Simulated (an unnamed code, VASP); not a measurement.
# SrHfO3 in two plane-wave programs, part 2 of 2

Wanted: the spread between two codes on one cell, functional and k mesh. The cell is generated by rule, not measured, and may not be a known phase. The cell is taken from a series of runs on this material, whose earlier steps may have relaxed, scaled, displaced or heated it; both programs get it as it stands.

VASP 6.6.1 and the unnamed code.

So far: Starting point; VASP: relaxation of cell and atoms, PBEsol.

The structure was built from a prototype and need not be the compound's stable phase.

## (3) the unnamed code: relaxation of cell and atoms, PBEsol

Level of this step: the unnamed code beside VASP: Kohn-Sham DFT, plane waves, PBEsol (unnamed code).

The unnamed code runs on its PAW soft_1 files.

The same cell, functional and mesh now go to the unnamed code, which takes its cutoff from its data sets.

The input, input.yaml:

```yaml
crystal:
  lattice:
    - [2.8897835518, 1.6684173115, 4.6806949058]
    - [-2.8897835518, 1.6684173115, 4.6806949058]
    - [0.0, -3.336834623, 4.6806949058]
  atoms:
    - { symbol: Sr, position: [0.75, 0.75, 0.75] }
    - { symbol: Sr, position: [0.25, 0.25, 0.25] }
    - { symbol: Hf, position: [0.5, 0.5, 0.5] }
    - { symbol: Hf, position: [0.0, 0.0, 0.0] }
    - { symbol: O, position: [0.18355508, 0.75, 0.31644492] }
    - { symbol: O, position: [0.81644492, 0.25, 0.68355508] }
    - { symbol: O, position: [0.31644492, 0.18355508, 0.75] }
    - { symbol: O, position: [0.68355508, 0.81644492, 0.25] }
    - { symbol: O, position: [0.25, 0.68355508, 0.81644492] }
    - { symbol: O, position: [0.75, 0.31644492, 0.18355508] }
kpoints:
  mp_grid: { grid: [6, 6, 6] }
hamiltonian:
  xc: pbesol
  pseudopotentials: { kind: paw, paw: { folder: soft_1 }, xc_functional: pbe }
scf:
  occupations: { method: fixed }
output:
  forces: true
  stress: true
  eigenvalues: true
relax:
  adjacent_minimum: "off"
  f_tol: 0.001
  max_steps: 60
  cell: { stress_tol: 0.01 }
```

Started as:

```
dft run input.yaml --threads 4 --pin off --max-ram 16384MiB --backend cpu --events-out ev --progress --plain --runs-dir out
```

Numbers of over 12 decimals in the logs are rounded to 6 here.

The log of the run:

```text
Engine: dft, aarch64-unknown-linux-gnu
Pseudopotentials: kind: paw
Pseudopotential: Sr, paw, valence charge 10, recommended cutoff 420 eV (normal), soft_1/Sr.paw
Pseudopotential: Hf, paw, valence charge 26, recommended cutoff 420 eV (normal), soft_1/Hf.paw
Pseudopotential: O, paw, valence charge 6, recommended cutoff 420 eV (normal), soft_1/O.paw
Functional definition: PBEsol
  exchange = pbesol_x
  correlation = pbesol_c
Crystal: 10 atoms, lattice volume = 135.404 Å³
Basis set: ecut = 420 eV, 2685 PW (Γ), exchange–correlation on 80×80×80 points (8 copies of the dense FFT grid, shifted against one another)
Bands: 65, of which v1, the nominal top of the filled ones, is band 54 counted from 1 (53 counted from 0)
Symmetry: 12 space group operations
Space group: R-3c (ITA 167), of the structure as read, at distance tolerance 5.1e-5 Å
k-points: 32 of 216
Non-local potential: Sr, projectors of the file, l = 0: 3, l = 1: 2, l = 2: 2
Non-local potential: Hf, projectors of the file, l = 0: 3, l = 1: 2, l = 2: 2, l = 3: 3
Non-local potential: O, projectors of the file, l = 0: 2, l = 1: 2, l = 2: 1
PAW form: soft (Blöchl's): semilocal exchange-correlation on the pseudo side does not see the compensation charge
PAW frozen core: Sr, regenerated for the run's functional, and the local potential with it (the file was generated under x = pbe(κ = 0.804, μ = 0.219515), c = pbe(β = 0.066725))
PAW frozen core: Hf, regenerated for the run's functional, and the local potential with it (the file was generated under x = pbe(κ = 0.804, μ = 0.219515), c = pbe(β = 0.066725))
PAW frozen core: O, regenerated for the run's functional, and the local potential with it (the file was generated under x = pbe(κ = 0.804, μ = 0.219515), c = pbe(β = 0.066725))
PAW one-centre angular grid: Sr, 110 points (default); XC on 64 Gauss nodes
PAW one-centre angular grid: Hf, 590 points (default); XC on 64 Gauss nodes
PAW one-centre angular grid: O, 110 points (default); XC on 64 Gauss nodes
Initial density: superposition of atomic densities (chi_scale 0.1, normalization cell, long waves kept (reshape's long-wave potential 0.00 eV rms))
Initial wavefunctions: pseudopotential atomic-orbital guess
Functional: x = pbesol(κ = 0.804, μ = 0.123457), c = pbesol(β = 0.046)
SCF iter   1: F=—  HF=-41568.322500 eV  |F-HF|=—  |Δ(HF+E_count)|=         —  Δρ=9.16e-2  dr2=9.04e0  ethr=3.10e-3  ⟨swp⟩=5.2  Hψ=7160  notcnv=0  defer=234
preconditioner: auto → Resta (q_TF=auto, 2.627 Å⁻¹)  ε∞=4.2  [insulator: Δε(μ)=2.883 eV  Ē_g=17.969 eV  n_scr=50 (ndim 8)  ℏωp=31.9 eV  f_vac=0.000  ε∞_Penn≈4.2]
SCF iter   2: F=—  HF=-41566.317757 eV  |F-HF|=—  |Δ(HF+E_count)|=    2.00e0  Δρ=3.45e-2  dr2=1.44e0  ethr=3.10e-3  ⟨swp⟩=3.1  Hψ=4443  notcnv=0  defer=250
SCF iter   3: F=—  HF=-41566.002351 eV  |F-HF|=—  |Δ(HF+E_count)|=   3.15e-1  Δρ=1.90e-2  dr2=4.20e-1  ethr=1.34e-3  ⟨swp⟩=2.0  Hψ=3225  notcnv=0  defer=276
SCF iter   4: F=—  HF=-41565.952623 eV  |F-HF|=—  |Δ(HF+E_count)|=   4.97e-2  Δρ=6.19e-3  dr2=2.97e-2  ethr=3.89e-4  ⟨swp⟩=2.8  Hψ=3769  notcnv=0  defer=276
SCF iter   5: F=—  HF=-41565.963822 eV  |F-HF|=—  |Δ(HF+E_count)|=   1.12e-2  Δρ=2.40e-3  dr2=6.97e-3  ethr=2.75e-5  ⟨swp⟩=2.7  Hψ=3069  notcnv=0  defer=285
SCF iter   6: F=—  HF=-41565.963458 eV  |F-HF|=—  |Δ(HF+E_count)|=   3.64e-4  Δρ=3.82e-4  dr2=1.80e-4  ethr=6.45e-6  ⟨swp⟩=2.0  Hψ=3718  notcnv=0  defer=285
SCF iter   7: F=—  HF=-41565.963744 eV  |F-HF|=—  |Δ(HF+E_count)|=   2.87e-4  Δρ=1.51e-4  dr2=3.10e-5  ethr=1.67e-7  ⟨swp⟩=2.0  Hψ=3651  notcnv=0  defer=284
SCF iter   8: F=—  HF=-41565.963764 eV  |F-HF|=—  |Δ(HF+E_count)|=   1.95e-5  Δρ=4.56e-5  dr2=2.88e-6  ethr=2.87e-8  ⟨swp⟩=2.0  Hψ=3655  notcnv=0  defer=249
SCF iter   9: F=—  HF=-41565.963764 eV  |F-HF|=—  |Δ(HF+E_count)|=   3.91e-7  Δρ=8.68e-6  dr2=1.36e-7  ethr=2.66e-9  ⟨swp⟩=2.2  Hψ=3328  notcnv=0  defer=250
SCF iter  10: F=-41565.963764 eV  HF=-41565.963764 eV  |F-HF|=3.57e-10  |Δ(HF+E_count)|=   5.74e-9  Δρ=1.23e-6  dr2=1.48e-9  ethr=9.26e-11  ⟨swp⟩=17.0  Hψ=12966  notcnv=0
SCF 1 converged in 10 iterations: F = -41565.963764 eV  dr2 = 1.48e-9
  greatest PAW one-centre occupation: 0.999 electrons in one spin orbital (limit 2), on the Hf atom at site 3 (counted from 0), in its partial waves of l = 0
relax step   1: F+E_penalty+E_count = -41565.96376421 eV  Δ(F+E_penalty+E_count) = +0.000e0 eV  max|allowed force component| = 4.523e-5 eV/Å  Δτ_max = 0.0000 Å  P = -0.006 GPa  Ω = 135.404 Å³  (10 SCF iters, dr2 threshold 1.00e-7 eV, accepted)
Initial density: handed on by an earlier stage of this run
Initial wavefunctions: pseudopotential atomic-orbital guess (no wavefunctions were taken with the density)
iter 1 solved again at ethr=1.08e-6 eV; its pass at ethr=3.10e-3 eV (dr2=1.17e-3 eV) is discarded
SCF iter   1: F=—  HF=-41565.963758 eV  |F-HF|=—  |Δ(HF+E_count)|=         —  Δρ=3.46e-6  dr2=1.21e-8  ethr=1.08e-6  ⟨swp⟩=3.9  Hψ=13082  notcnv=0  defer=284
eigensolver tolerance schedule: the retry pair's looser diagonalisation over-reported the residual by 96571.65 of it (diagonalisation noise at an unbounded share of the residual, at the tolerance the schedule requests for it); recorded, not acted on — ethr = c·dr2/N_el stays at c = 1.0e-1
preconditioner: auto → Resta (q_TF=auto, 2.627 Å⁻¹)  ε∞=4.3  [insulator: Δε(μ)=4.068 eV  Ē_g=17.912 eV  n_scr=50 (ndim 8)  ℏωp=32.5 eV  f_vac=0.001  ε∞_Penn≈4.3]
SCF iter   2: F=—  HF=-41565.963764 eV  |F-HF|=—  |Δ(HF+E_count)|=   6.71e-6  Δρ=2.72e-6  dr2=7.43e-9  ethr=1.12e-11  ⟨swp⟩=4.3  Hψ=6973  notcnv=0  defer=278
SCF iter   3: F=—  HF=-41565.963764 eV  |F-HF|=—  |Δ(HF+E_count)|=   1.77e-9  Δρ=1.25e-6  dr2=1.91e-9  ethr=6.88e-12  ⟨swp⟩=2.1  Hψ=2904  notcnv=0  defer=278
SCF iter   4: F=—  HF=-41565.963764 eV  |F-HF|=—  |Δ(HF+E_count)|=  3.57e-10  Δρ=4.08e-7  dr2=1.59e-10  ethr=1.77e-12  ⟨swp⟩=2.0  Hψ=3311  notcnv=0  defer=278
SCF iter   5: F=—  HF=-41565.963764 eV  |F-HF|=—  |Δ(HF+E_count)|=    0.00e0  Δρ=1.51e-7  dr2=2.54e-11  ethr=1.00e-12  ⟨swp⟩=2.4  Hψ=2486  notcnv=0  defer=278
SCF iter   6: F=—  HF=-41565.963764 eV  |F-HF|=—  |Δ(HF+E_count)|=  7.28e-12  Δρ=1.33e-7  dr2=1.57e-11  ethr=1.00e-12  ⟨swp⟩=1.0  Hψ=1920  notcnv=0  defer=278
SCF iter   7: F=-41565.963764 eV  HF=-41565.963764 eV  |F-HF|=1.46e-11  |Δ(HF+E_count)|=  7.28e-12  Δρ=2.26e-8  dr2=5.03e-13  ethr=1.00e-12  ⟨swp⟩=16.5  Hψ=14653  notcnv=0
SCF 2 converged in 7 iterations: F = -41565.963764 eV  dr2 = 5.03e-13
relax step   2: F+E_penalty+E_count = -41565.96376421 eV  Δ(F+E_penalty+E_count) = -7.567e-10 eV  max|allowed force component| = 4.144e-5 eV/Å  Δτ_max = 0.0000 Å  P = -0.006 GPa  Ω = 135.404 Å³  stress off target by 7.97e-3 GPa  SCF on the basis re-selected at this cell (its energy is not comparable with the rows above)  (7 SCF iters)
basis re-selected at this cell: Δ(F+E_penalty+E_count) = -7.567e-10 eV, ΔP = -0.000 GPa vs the last step (what re-selecting the basis moved, of the pressure what is left beyond the Pulay correction that the steps carried, after the strain that the cell walked since its last selection, with what the two solves' SCF thresholds leave and, on support functions, any second-order correction that the steps lacked; it is no  [...]
SCF converged after 7 iterations
Free energy (F): -41565.963764 eV
Harris-Foulkes:  -41565.963764 eV  (|F-HF|=1.46e-11)
Internal energy: -41565.963764 eV  (E = F + TS)
E sigma→0 (E₀):  -41565.963764 eV
Fermi energy:    10.349026 eV
--- Per-component energies (eV) ---
  E_band       = -283.358851
  E_kinetic    = 2291.773182
  E_local      = -18632.513352  (includes V_loc(G=0)·N_el)
  E_nonlocal   = 927.920409
  E_hartree    = 8491.763893
  E_xc         = -1304.605112
  E_vxc        = -1369.312052  (∫ρ·V_xc dr)
  E_paw        = -21382.492432  (= ΣΔE_a)
  E_vpaw       = -484.759425  (= ΣTr[D̂ρ^β])
  E_aug_tail   = 0.004542  (compensation charges beyond the density's cutoff)
  E_ewald      = -11960.797430
  E_core_change = 2.982536  (= ΣΔE_core)
  E_smearing   = -0.000000  (= −TS)
  E_closure    = 0.000000  (closes the sum)
  Σ components = -41565.963764   (vs F -41565.963764, Δ=0.00e0)
--- Forces (eV/Å), atoms counted from 1 ---
  atom   1  Sr    -0.00000000     0.00000000     0.00000000
  atom   2  Sr     0.00000000    -0.00000000    -0.00000000
  atom   3  Hf     0.00000000     0.00000000     0.00000000
  atom   4  Hf    -0.00000000     0.00000000     0.00000000
  atom   5  O      0.00002072     0.00003589    -0.00000000
  atom   6  O     -0.00002072    -0.00003589     0.00000000
  atom   7  O     -0.00004144    -0.00000000     0.00000000
  atom   8  O      0.00004144     0.00000000    -0.00000000
  atom   9  O     -0.00002072     0.00003589    -0.00000000
  atom  10  O      0.00002072    -0.00003589     0.00000000
  max |Σ_I F_I| component: 5.20e-18 eV/Å
--- Stress (GPa, compression-positive) ---
       -0.004377       0.000000      -0.000000
        0.000000      -0.004377      -0.000000
       -0.000000      -0.000000      -0.007974
  P = ⅓ Tr σ = -0.0056 GPa (-0.056 kbar)
--- Band table (eV; the first three rows and the last of 32) ---
  k-point 0: bands = [... 50 lower, 10.0585, 10.1749, 10.1749, 10.3490, 14.4175, 14.5330, 14.5330, 15.6233, ... 7 higher]
  k-point 1: bands = [... 50 lower, 9.9971, 10.1198, 10.1492, 10.2161, 14.7097, 14.8167, 14.8193, 16.0392, ... 7 higher]
  k-point 2: bands = [... 50 lower, 9.7862, 10.0075, 10.0835, 10.1156, 15.3461, 15.4719, 15.5493, 16.7135, ... 7 higher]
  k-point 31: bands = [... 50 lower, 9.6672, 9.6672, 9.7534, 9.7534, 16.2359, 16.2359, 16.2516, 16.2516, ... 7 higher]
--- Relaxed structure (1 steps of the walk, 1 accepted, 1 SCFs on fresh bases) ---
  F+E_penalty+E_count = -41565.96376421 eV   max|allowed force component| = 4.144e-5 eV/Å   (the final SCF, on the basis selected at the relaxed cell)
  cell:  # Å, volume = 135.4040 Å³
    - [2.889784, 1.668417, 4.6806949058]
    - [-2.889784, 1.668417, 4.6806949058]
    - [0.0, -3.336835, 4.6806949058]
  atoms:
    - { symbol: Sr, position: [0.750000, 0.750000, 0.75] }
    - { symbol: Sr, position: [0.250000, 0.250000, 0.250000] }
    - { symbol: Hf, position: [0.500000, 0.500000, 0.500000] }
    - { symbol: Hf, position: [0.0, 0.0, 0.0] }
    - { symbol: O, position: [0.183555, 0.75, 0.316445] }
    - { symbol: O, position: [0.81644492, 0.250000, 0.68355508] }
    - { symbol: O, position: [0.316445, 0.183555, 0.750000] }
    - { symbol: O, position: [0.683555, 0.816445, 0.25] }
    - { symbol: O, position: [0.25, 0.68355508, 0.816445] }
    - { symbol: O, position: [0.75, 0.316445, 0.183555] }
```

Run time: 14 s. Hardware: 4 threads of Arm Neoverse V1, shared host; peak memory 0.64 GiB.

In the SCF lines HF is the Harris–Foulkes energy and dr2 the Hartree energy of the density residual, in eV; the loop may stop once dr2 is under the threshold and the program's other checks hold. Hψ counts applications of the Hamiltonian.

## (4) Comparison

Known differences besides the potentials themselves: fixed occupations in the unnamed code, narrow Gaussian smearing in VASP; the data sets hold 108 valence electrons in the unnamed code (on its PAW soft_1 files) and 76 in VASP; the cutoff is 420 eV in the unnamed code and 600 eV in VASP; the unnamed code makes its cores anew for this functional, VASP keeps those of its PBE data sets; the unnamed code adds a Pulay correction to the stress that steers its cell, VASP none. Total energies have different zeros and are not compared.

Both answers:

```tsv
quantity	unnamed code	VASP	difference
volume (Å³)	135.40	134.52	+0.66 %
edge a after relaxation, in the typed setting (Å)	5.748	5.736	+0.21 %
```

## (5) Results

```yaml
difference_in_volume_relaxation_of_cell_and_atoms_pbesol: 0.66 %
```

What this shows: The difference in volume is 0.66 % (relaxation of cell and atoms, PBEsol), within the 1.2 % picked in this series as the mark of a large difference, as far as the stopping tolerances let one tell. The data sets hold unlike numbers of valence electrons (108 in the unnamed code and 76 in VASP), so part of the differences may come from the potentials. How closely two codes agree says nothing of how well the functional describes the real material.

[Lines on the potential files, build, host, timing and source positions are cut from VASP's logs without a mark.]

[Logs are printed without paths, hosts, clocks, repeated set-up lines and the standing remarks that a program may print on its own settings, such as how far it seeks lower states.]

[Hosts, paths, dates, database ids (printed as entryN), source tags and the programs' standing remarks are cut or masked in the printed files.]

[VASP runs that did not converge can be left out without a line of their own.]
